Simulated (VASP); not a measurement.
# Sr3Pb (Pm-3m) in VASP: further runs, part 2 of 2

VASP 6.6.1.

**3. Single point, PBEsol (37.00 Å³/atom)**

This run uses another cell than the first one, of 37.00 Å³/atom.

The input, INCAR:

```
SYSTEM = Sr3Pb
  PREC = Accurate
  ENCUT = 520
  EDIFF = 1E-7
  ISMEAR = 0
  SIGMA = 0.05
  LREAL = .False.
  LASPH = .True.
  NELM = 80
  ALGO = Fast
  ISIF = 2
  LWAVE = .False.
  LCHARG = .False.
  GGA = PS
  NBANDS = 30
```

The input, KPOINTS:

```
regular mesh
0
Gamma
  6 6 6
  0 0 0
```

The input, POSCAR:

```
Sr3Pb
1.0
    5.2893593662      0.0000000000      0.0000000000
    0.0000000000      5.2893593662      0.0000000000
    0.0000000000      0.0000000000      5.2893593662
Sr Pb
3 1
Direct
    0.0000000000      0.5000000000      0.5000000000
    0.5000000000      0.5000000000      0.0000000000
    0.5000000000      0.0000000000      0.5000000000
    0.0000000000      0.0000000000      0.0000000000
```

Potentials or basis: VASP PAW PBE potentials, release 64 (Sr_sv, Pb_d).

The run is started by

```console
$ cat potpaw_PBE.64/Sr_sv/POTCAR potpaw_PBE.64/Pb_d/POTCAR > POTCAR
$ mpirun -np 1 vasp_std > vasp.out
```

OUTCAR:

```text
SYSTEM = Sr3Pb
   PREC = Accurate
   ENCUT = 520
   EDIFF = 1E-7
   ISMEAR = 0
   LREAL = .False.
   LASPH = .True.
   NELM = 80
   ISIF = 2
   GGA = PS

 ion  position               nearest neighbor table
   1  0.000  0.500  0.500-   2 3.74   3 3.74   4 3.74   2 3.74   4 3.74   3 3.74   4 3.74   4 3.74
                             2 3.74   3 3.74   2 3.74   3 3.74
   2  0.500  0.500  0.000-   1 3.74   3 3.74   4 3.74   1 3.74   3 3.74   3 3.74   4 3.74   3 3.74
                             1 3.74   4 3.74   1 3.74   4 3.74
   3  0.500  0.000  0.500-   1 3.74   2 3.74   4 3.74   2 3.74   4 3.74   1 3.74   2 3.74   2 3.74
                             1 3.74   4 3.74   4 3.74   1 3.74
   4  0.000  0.000  0.000-   1 3.74   2 3.74   3 3.74   1 3.74   3 3.74   1 3.74   2 3.74   1 3.74
                             2 3.74   3 3.74   3 3.74   2 3.74

  LATTYP: Found a simple cubic cell.
 ALAT       =     5.2893593662

  Lattice vectors:

 A1 = (   5.2893593662,   0.0000000000,   0.0000000000)
 A2 = (   0.0000000000,   5.2893593662,   0.0000000000)
 A3 = (   0.0000000000,   0.0000000000,   5.2893593662)

Analysis of symmetry for initial positions (statically):
=====================================================================
 Subroutine PRICEL returns:
 Original cell was already a primitive cell.

 Routine SETGRP: Setting up the symmetry group for a
 simple cubic supercell.

 Subroutine GETGRP returns: Found 48 space group operations
 (whereof 48 operations were pure point group operations)
 out of a pool of 48 trial point group operations.

The static configuration has the point symmetry O_h .

Analysis of symmetry for dynamics (positions and initial velocities):
=====================================================================
 Subroutine PRICEL returns:
 Original cell was already a primitive cell.

 Routine SETGRP: Setting up the symmetry group for a
 simple cubic supercell.

 Subroutine GETGRP returns: Found 48 space group operations
 (whereof 48 operations were pure point group operations)
 out of a pool of 48 trial point group operations.

The dynamic configuration has the point symmetry O_h .

[... 119 lines left out ...]
  Fermi-wavevector in a.u.,A,eV,Ry     =   1.092671  2.064848 16.244395  1.193929
  Thomas-Fermi vector in A             =   2.228941
   LORBIT       =      0    0 simple, 1 ext, 2 COOP (PROOUT), +10 PAW based schemes
   GGA     = PS    functional components
   LHFCALC =     F    Hartree Fock is set to
   AEXX    =    0.0000 exact exchange contribution
   IVDW    =     0    specifies the selected vdW correction
   LEPSILON=     F    determine dielectric tensor
   LRPA    =     F    only Hartree local field effects (RPA)
 non-spin polarized calculation
 RMM-DIIS sequential band-by-band and
 Gauss-broadening in eV      SIGMA  =   0.05
  energy-cutoff  :      520.00
  volume of cell :      147.98
 maximum number of plane-waves:      4012
 NGX is ok and might be reduce to    40
   NGX = 19   NGY = 19   NGZ = 19

 number of electron      44.0000001 magnetization

 Free energy of the ion-electron system (eV)
  ---------------------------------------------------
  ext. energy  EPLUGINS =         0.00000000
  ---------------------------------------------------
  free energy    TOTEN  =       -10.87268588 eV

  energy without entropy =      -10.86907762  energy(sigma->0) =      -10.87088175

 E-fermi :   3.3432     XC(G=0):  -8.8960

 val. band max:        3.3307467825   @ k =   0.3333   0.3333   0.3333
 cond. band min:       3.3437402882   @ k =   0.5000   0.3333   0.3333
 fundamental gap:      0.0129935057
 Fermi energy:         3.3431897628

 k-point     1 :       0.0000    0.0000    0.0000
  band No.  band energies     occupation
      1     -32.5637      2.00000
      2     -32.4831      2.00000
      3     -32.4831      2.00000
      4     -14.8283      2.00000
      5     -14.8283      2.00000
      6     -14.8283      2.00000
[... 649 lines left out ...]
     29       6.1950      0.00000
     30       6.9410      0.00000

------------------------ aborting loop because EDIFF is reached ----------------------------------------

  FORCE on cell =-STRESS in cart. coord.  units (eV):
  Direction    XX          YY          ZZ          XY          YZ          ZX
  --------------------------------------------------------------------------------------
  -------------------------------------------------------------------------------------
  Total        0.4626288      0.4626288      0.4626288     -0.0000000      0.0000000      0.0000000
  in kB        5.0088040      5.0088040      5.0088040     -0.0000000      0.0000000      0.0000000
  external PRESSURE =       5.0088040 kB  Pullay stress =       0.0000000 kB

 VOLUME and BASIS-vectors are now :
 -----------------------------------------------------------------------------
  energy-cutoff  :      520.00
  volume of cell :      147.98
      direct lattice vectors                 reciprocal lattice vectors
     5.289359366  0.000000000  0.000000000     0.189058812  0.000000000  0.000000000
     0.000000000  5.289359366  0.000000000     0.000000000  0.189058812  0.000000000
     0.000000000  0.000000000  5.289359366     0.000000000  0.000000000  0.189058812

 POSITION                                       TOTAL-FORCE (eV/Angst)
 -----------------------------------------------------------------------------------
      0.00000      2.64468      2.64468         0.000000      0.000000      0.000000
      2.64468      2.64468      0.00000         0.000000      0.000000      0.000000
      2.64468      0.00000      2.64468         0.000000      0.000000      0.000000
      0.00000      0.00000      0.00000         0.000000      0.000000      0.000000
 -----------------------------------------------------------------------------------
    total drift:                               -0.000000     -0.000000     -0.000000

  FREE ENERGIE OF THE ION-ELECTRON SYSTEM (eV)
  ---------------------------------------------------
  free  energy   TOTEN  =       -10.8726858773 eV

  energy  without entropy=      -10.8690776248  energy(sigma->0) =      -10.87088175
```

OSZICAR:

```text
N       E                     dE             d eps       ncg     rms          rms(c)
DAV:   1     0.393442276469E+03    0.39344E+03   -0.20424E+04  1200   0.138E+03
DAV:   2     0.245968654572E+02   -0.36885E+03   -0.35650E+03  1254   0.368E+02
DAV:   3    -0.835276341100E+01   -0.32950E+02   -0.32204E+02  1896   0.105E+02
[... 26 lines left out ...]
RMM:  30    -0.108726854742E+02   -0.19087E-06   -0.17769E-06  1432   0.608E-03    0.224E-04
RMM:  31    -0.108726856007E+02   -0.12645E-06   -0.13383E-06  1348   0.541E-03    0.348E-04
RMM:  32    -0.108726857111E+02   -0.11043E-06   -0.10575E-06  1355   0.497E-03    0.416E-04
RMM:  33    -0.108726858118E+02   -0.10066E-06   -0.88782E-07  1257   0.440E-03    0.302E-04
RMM:  34    -0.108726858773E+02   -0.65555E-07   -0.69718E-07  1231   0.403E-03
   1 F= -.10872686E+02 E0= -.10870882E+02  d E =-.360825E-02
```

Wall time 5.5 min (1 thread of Intel Xeon 8259CL, shared host); peak memory 0.28 GiB.

What came out:

```yaml
Free_energy: -10.8727 eV
Pressure: 0.5 GPa
Band_gap_on_the_k_mesh: zero (bands 22 and 23 overlap by 0.63 eV)
```

Caveat: the PAW data sets were made with another functional, which shifts forces and pressure a little; spin-orbit coupling is left out, which moves the levels of the heavy elements.

**4. Single point, PBEsol**

This run uses another cell than the first one, of 37.75 Å³/atom.

The input, INCAR:

```
PREC     = Accurate       # precision mode
ENCUT    = 520            # plane-wave cutoff, eV
EDIFF    = 1E-6           # SCF threshold, eV
ISMEAR   = 0              # smearing method
SIGMA    = 0.05           # smearing width, eV
LREAL    = False          # projectors in reciprocal space
LASPH    = True           # aspherical terms in the spheres
NELM     = 60             # most SCF steps
ALGO     = Fast           # electronic algorithm
ISIF     = 2              # what is computed and relaxed
LWAVE    = False          # write WAVECAR
LCHARG   = False          # write CHGCAR
GGA      = PS             # functional
NBANDS   = 30             # bands
```

The input, KPOINTS:

```
regular mesh
0
Gamma
  6 6 6
```

The input, POSCAR:

```
Sr3Pb
1.0
    5.3250993650      0.0000000000      0.0000000000
    0.0000000000      5.3250993650      0.0000000000
    0.0000000000      0.0000000000      5.3250993650
Sr Pb
3 1
Direct
    0.0000000000      0.5000000000      0.5000000000
    0.5000000000      0.5000000000      0.0000000000
    0.5000000000      0.0000000000      0.5000000000
    0.0000000000      0.0000000000      0.0000000000
```

Potentials or basis: VASP PAW PBE potentials, release 64 (Sr_sv, Pb_d).

The run is started by

```console
$ cat potpaw_PBE.64/Sr_sv/POTCAR potpaw_PBE.64/Pb_d/POTCAR > POTCAR
$ mpirun -np 1 vasp_std > vasp.out
```

OUTCAR:

```text
PREC = Accurate
   ENCUT = 520
   EDIFF = 1E-6
   ISMEAR = 0
   LREAL = False
   LASPH = True
   NELM = 60
   ISIF = 2
   GGA = PS

 ion  position               nearest neighbor table
   1  0.000  0.500  0.500-   2 3.77   3 3.77   4 3.77   2 3.77   4 3.77   3 3.77   4 3.77   4 3.77
                             2 3.77   3 3.77   2 3.77   3 3.77
   2  0.500  0.500  0.000-   1 3.77   3 3.77   4 3.77   1 3.77   3 3.77   3 3.77   4 3.77   3 3.77
                             1 3.77   4 3.77   1 3.77   4 3.77
   3  0.500  0.000  0.500-   1 3.77   2 3.77   4 3.77   2 3.77   4 3.77   1 3.77   2 3.77   2 3.77
                             1 3.77   4 3.77   4 3.77   1 3.77
   4  0.000  0.000  0.000-   1 3.77   2 3.77   3 3.77   1 3.77   3 3.77   1 3.77   2 3.77   1 3.77
                             2 3.77   3 3.77   3 3.77   2 3.77

  LATTYP: Found a simple cubic cell.
 ALAT       =     5.3250993650

  Lattice vectors:

 A1 = (   5.3250993650,   0.0000000000,   0.0000000000)
 A2 = (   0.0000000000,   5.3250993650,   0.0000000000)
 A3 = (   0.0000000000,   0.0000000000,   5.3250993650)

Analysis of symmetry for initial positions (statically):
[... 175 lines left out ...]

 val. band max:        3.2199782808   @ k =   0.5000   0.3333   0.3333
 cond. band min:       3.3206800196   @ k =   0.0000   0.0000   0.0000
 fundamental gap:      0.1007017388
 Fermi energy:         3.2215105343

 k-point     1 :       0.0000    0.0000    0.0000
  band No.  band energies     occupation
      1     -32.7077      2.00000
      2     -32.6336      2.00000
      3     -32.6336      2.00000
      4     -14.9550      2.00000
      5     -14.9550      2.00000
      6     -14.9550      2.00000
[... 649 lines left out ...]
     29       6.0224      0.00000
     30       6.7938      0.00000

------------------------ aborting loop because EDIFF is reached ----------------------------------------

  FORCE on cell =-STRESS in cart. coord.  units (eV):
  Direction    XX          YY          ZZ          XY          YZ          ZX
  --------------------------------------------------------------------------------------
  -------------------------------------------------------------------------------------
  Total        0.0330153      0.0330153      0.0330153      0.0000000      0.0000000     -0.0000000
  in kB        0.3503019      0.3503019      0.3503019      0.0000000      0.0000000     -0.0000000
  external PRESSURE =       0.3503019 kB  Pullay stress =       0.0000000 kB

 VOLUME and BASIS-vectors are now :
 -----------------------------------------------------------------------------
  energy-cutoff  :      520.00
  volume of cell :      151.00
      direct lattice vectors                 reciprocal lattice vectors
     5.325099365  0.000000000  0.000000000     0.187789923  0.000000000  0.000000000
     0.000000000  5.325099365  0.000000000     0.000000000  0.187789923  0.000000000
     0.000000000  0.000000000  5.325099365     0.000000000  0.000000000  0.187789923

 POSITION                                       TOTAL-FORCE (eV/Angst)
 -----------------------------------------------------------------------------------
      0.00000      2.66255      2.66255         0.000000      0.000000      0.000000
      2.66255      2.66255      0.00000         0.000000      0.000000      0.000000
      2.66255      0.00000      2.66255         0.000000      0.000000      0.000000
      0.00000      0.00000      0.00000         0.000000      0.000000      0.000000
 -----------------------------------------------------------------------------------
    total drift:                               -0.000000     -0.000000     -0.000000

  FREE ENERGIE OF THE ION-ELECTRON SYSTEM (eV)
  ---------------------------------------------------
  free  energy   TOTEN  =       -10.8781214496 eV

  energy  without entropy=      -10.8745164451  energy(sigma->0) =      -10.87631895
```

stdout:

```text
POSCAR found type information on POSCAR SrPb
 POSCAR found :  2 types and       4 ions
 scaLAPACK will be used
 -----------------------------------------------------------------------------
|                                                                             |
|                                                                             |
|     You enforced a specific xc type in the INCAR file but a different       |
|     I HOPE YOU KNOW WHAT YOU ARE DOING!                                     |
|                                                                             |
 -----------------------------------------------------------------------------

 LDA part: xc-table for (Slater+PW92), standard interpolation
 POSCAR, INCAR and KPOINTS ok, starting setup
 FFT: planning ... GRIDC
 FFT: planning ... GRID_SOFT
 FFT: planning ... GRID
 WAVECAR not read
 entering main loop
WARNING in EDDRMM: call to ZHEGV failed, returncode =   6  3     18
WARNING in EDDRMM: call to ZHEGV failed, returncode =   8  4     19
```

Wall time 4.7 min (1 thread of Intel Xeon 8259CL, shared host); peak memory 0.28 GiB.

What came out:

| Property | Result |
| --- | --- |
| Free energy | -10.8781 eV |
| Pressure | 0.0 GPa |
| Band gap on the k mesh | zero (bands 22 and 23 overlap by 0.62 eV) |

Caveat: the PAW data sets were made with another functional, which shifts forces and pressure a little; spin-orbit coupling is left out, which moves the levels of the heavy elements.

**5. Single point, PBEsol (38.51 Å³/atom)**

This run uses another cell than the first one, of 38.51 Å³/atom.

The input, INCAR:

```
ALGO = Normal
EDIFF = 1E-6
ENCUT = 520
GGA = PS
ISIF = 2
ISMEAR = 0
LASPH = True
LCHARG = True
LELF = True
LREAL = False
LVHAR = True
LWAVE = False
NBANDS = 30
NELM = 80
PREC = Accurate
SIGMA = 0.05
```

The input, KPOINTS:

```
k-points
0
Gamma
  6 6 6
```

The input, POSCAR:

```
Sr3Pb
1.0
    5.3603659515      0.0000000000      0.0000000000
    0.0000000000      5.3603659515      0.0000000000
    0.0000000000      0.0000000000      5.3603659515
Sr Pb
3 1
Direct
    0.0000000000      0.5000000000      0.5000000000
    0.5000000000      0.5000000000      0.0000000000
    0.5000000000      0.0000000000      0.5000000000
    0.0000000000      0.0000000000      0.0000000000
```

The run is started by

```console
$ cat potpaw_PBE.64/Sr_sv/POTCAR potpaw_PBE.64/Pb_d/POTCAR > POTCAR
$ mpirun -np 1 vasp_std > vasp.out
```

It took 1.8 min on 1 thread of Intel Xeon 8259CL, shared host; peak memory 0.28 GiB.

It converged, with:

```
Free energy            : -10.8752 eV
Pressure               : -0.4 GPa
Band gap on the k mesh : zero (bands 22 and 23 overlap by 0.61 eV)
```

Levels at points of the mesh, in eV from the Fermi level:
| k point | band 18 | band 19 | band 20 | band 21 | band 22 | band 23 | band 24 | band 25 | band 26 | band 27 |
| --- | --- | --- | --- | --- | --- | --- | --- | --- | --- | --- |
| (0.00, 0.00, 0.00) | -8.03 | -2.16 | 0.10 | 0.10 | 0.10 | 0.14 | 0.14 | 0.84 | 0.84 | 0.84 |
| (0.50, 0.00, 0.00) | -7.70 | -2.90 | -0.55 | -0.55 | -0.44 | 0.90 | 1.24 | 1.29 | 1.91 | 1.91 |
| (0.50, 0.50, 0.00) | -7.58 | -2.02 | -2.02 | -0.74 | -0.52 | 1.29 | 1.34 | 1.34 | 2.20 | 2.20 |
| (0.50, 0.50, 0.50) | -7.64 | -0.90 | -0.90 | -0.90 | -0.51 | -0.51 | -0.51 | 1.11 | 2.75 | 2.75 |

Caveat: the PAW data sets were made with another functional, which shifts forces and pressure a little; spin-orbit coupling is left out, which moves the levels of the heavy elements.

**6. Summary**

| cell | gap on the mesh (eV) | pressure (GPa) |
| --- | --- | --- |
| a = 5.253 Å, 4 atoms | none | 1.0 |
| a = 5.289 Å, 4 atoms | none | 0.5 |
| a = 5.325 Å, 4 atoms | none | 0.0 |
| a = 5.360 Å, 4 atoms | none | -0.4 |

Alike in all rows: task single point; level PBEsol; potentials or basis VASP PAW PBE potentials, release 64 (Sr_sv, Pb_d); no spin polarisation; k mesh 6 × 6 × 6; cutoff (eV) 520; smearing gaussian 0.05 eV.

Caveats: the PAW data sets were made with another functional, which shifts forces and pressure a little; spin-orbit coupling is left out, which moves the levels of the heavy elements.

Absolute energies hang on the potentials; compare differences alone.
